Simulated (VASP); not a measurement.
Computed with PBE GGA, VASP's PBE PAW potentials (set 64) (plane waves; VASP 6.6.1).

VASP input:

### INCAR
```
SYSTEM = CoO
PREC = Accurate; ENCUT = 400; LREAL = F
LASPH = T
EDIFF = 1E-6; NELM = 100; ALGO = Normal
LMAXMIX = 4
ISMEAR = -1; SIGMA = 0.1
GGA = PE
MAGMOM = 3.0 0.0
ISPIN = 2
ISIF = 2
LWAVE = F; LCHARG = F; LORBIT = 11
```

KPOINTS:
```
Automatic mesh
0
Gamma
13 13 13
0 0 0
```

POSCAR:
```
CoO
1
    0.0000000000     2.1570780000     2.1570780000
    2.1570780000     0.0000000000     2.1570780000
    2.1570780000     2.1570780000     0.0000000000
Co O
1 1
Direct
  0.0000000000   0.0000000000   0.0000000000
  0.5000000000   0.5000000000   0.5000000000
```

POTCAR, in this order: Co O (PBE.64 set). Program: vasp_std.

Output

**OUTCAR**
```
 ion  position               nearest neighbor table
   1  0.000  0.000  0.000-   2 2.16   2 2.16   2 2.16   2 2.16   2 2.16   2 2.16
   2  0.500  0.500  0.500-   1 2.16   1 2.16   1 2.16   1 2.16   1 2.16   1 2.16
  LATTYP: Found a face centered cubic cell.
 ALAT       =     4.3141560000
 Subroutine PRICEL returns:
 Original cell was already a primitive cell.
 Subroutine GETGRP returns: Found 48 space group operations
The static configuration has the point symmetry O_h .
The dynamic configuration has the point symmetry O_h .
The overall configuration has the point symmetry O_h .
 Subroutine INISYM returns: Found 48 space group operations
 Subroutine IBZKPT returns following result:
 Found     84 irreducible k-points:

 Following reciprocal coordinates:
            Coordinates               Weight
  0.000000  0.000000  0.000000      1.000000
  0.076923  0.000000  0.000000      8.000000
  0.153846  0.000000  0.000000      8.000000
  0.230769  0.000000  0.000000      8.000000
  0.307692  0.000000  0.000000      8.000000
  0.384615  0.000000  0.000000      8.000000
  0.461538  0.000000  0.000000      8.000000
  0.076923  0.076923  0.000000      6.000000
...
```

OSZICAR:
```
       N       E                     dE             d eps       ncg     rms          rms(c)
DAV:   1     0.699420830843E+02    0.69942E+02   -0.63998E+03  4522   0.112E+03
DAV:   2    -0.112306855025E+02   -0.81173E+02   -0.71172E+02  4713   0.242E+02
DAV:   3    -0.158069763556E+02   -0.45763E+01   -0.44782E+01  4878   0.663E+01
DAV:   4    -0.158630896860E+02   -0.56113E-01   -0.56081E-01  4990   0.717E+00
DAV:   5    -0.158645293972E+02   -0.14397E-02   -0.14397E-02  4978   0.117E+00    0.145E+01
DAV:   6    -0.147763554733E+02    0.10882E+01   -0.25920E+01  4935   0.848E+01    0.212E+01
DAV:   7    -0.132061970104E+02    0.15702E+01   -0.11644E+01  5100   0.710E+01    0.805E+00
DAV:   8    -0.131604741782E+02    0.45723E-01   -0.55130E-01  5541   0.113E+01    0.462E+00
DAV:   9    -0.131255008703E+02    0.34973E-01   -0.67144E-01  6331   0.168E+01    0.309E+00
DAV:  10    -0.131145462666E+02    0.10955E-01   -0.80301E-02  5983   0.583E+00    0.140E+00
DAV:  11    -0.131054110327E+02    0.91352E-02   -0.10895E-01  6326   0.639E+00    0.656E-01
DAV:  12    -0.131041272310E+02    0.12838E-02   -0.99883E-03  6178   0.162E+00    0.148E-01
DAV:  13    -0.131040840896E+02    0.43141E-04   -0.79021E-04  4533   0.270E-01    0.141E-01
DAV:  14    -0.131040140608E+02    0.70029E-04   -0.11083E-04  6627   0.145E-01    0.466E-02
DAV:  15    -0.131040148238E+02   -0.76300E-06   -0.22950E-05  6527   0.103E-01    0.129E-02
DAV:  16    -0.131040150664E+02   -0.24263E-06   -0.55893E-06  4047   0.380E-02
   1 F= -.13104015E+02 E0= -.13044607E+02  d E =-.118816E+00  mag=     2.9132
```

File OUTCAR:
```
------------------------ aborting loop because EDIFF is reached ----------------------------------------
  FORCE on cell =-STRESS in cart. coord.  units (eV):
  Direction    XX          YY          ZZ          XY          YZ          ZX
  --------------------------------------------------------------------------------------
  Total       -1.6610787     -1.6610787     -1.6610787      0.0000000      0.0000000     -0.0000000
  in kB     -132.5785483   -132.5785483   -132.5785483      0.0000000      0.0000000     -0.0000000
  external PRESSURE =    -132.5785483 kB  Pullay stress =       0.0000000 kB
  volume of cell :       20.07
      direct lattice vectors                 reciprocal lattice vectors
     0.000000000  2.157078000  2.157078000    -0.231795049  0.231795049  0.231795049
     2.157078000  0.000000000  2.157078000     0.231795049 -0.231795049  0.231795049
     2.157078000  2.157078000  0.000000000     0.231795049  0.231795049 -0.231795049
 POSITION                                       TOTAL-FORCE (eV/Angst)
 -----------------------------------------------------------------------------------
      0.00000      0.00000      0.00000         0.000000      0.000000      0.000000
      2.15708      2.15708      2.15708         0.000000      0.000000     -0.000000
 -----------------------------------------------------------------------------------
    total drift:                                0.000000     -0.000000      0.000000
  FREE ENERGIE OF THE ION-ELECTRON SYSTEM (eV)
  ---------------------------------------------------
  free  energy   TOTEN  =       -13.1040150664 eV

  energy  without entropy=      -12.9851992338  energy(sigma->0) =      -13.04460715

 total charge

# of ion       s       p       d       tot
------------------------------------------
    1        0.284   0.331   7.115   7.731
    2        1.581   3.419   0.000   5.000
--------------------------------------------------
tot          1.865   3.750   7.115  12.731

 magnetization (x)

# of ion       s       p       d       tot
------------------------------------------
    1        0.020   0.017   2.530   2.567
    2        0.028   0.266   0.000   0.293
--------------------------------------------------
tot          0.048   0.283   2.530   2.860
```
(Selected blocks of OUTCAR.)

At this cut-off the stress carries a Pulay error, which pulls relaxed volumes low. The moments were started parallel, and other spin orders were not tried in this run.

The rock-salt structure comes from a CoO entry of the Crystallography Open Database, but its cell was scaled, so the lattice constant here is not the measured one. The cell was not relaxed at this level, and the large negative pressure belongs to this stretched cell.
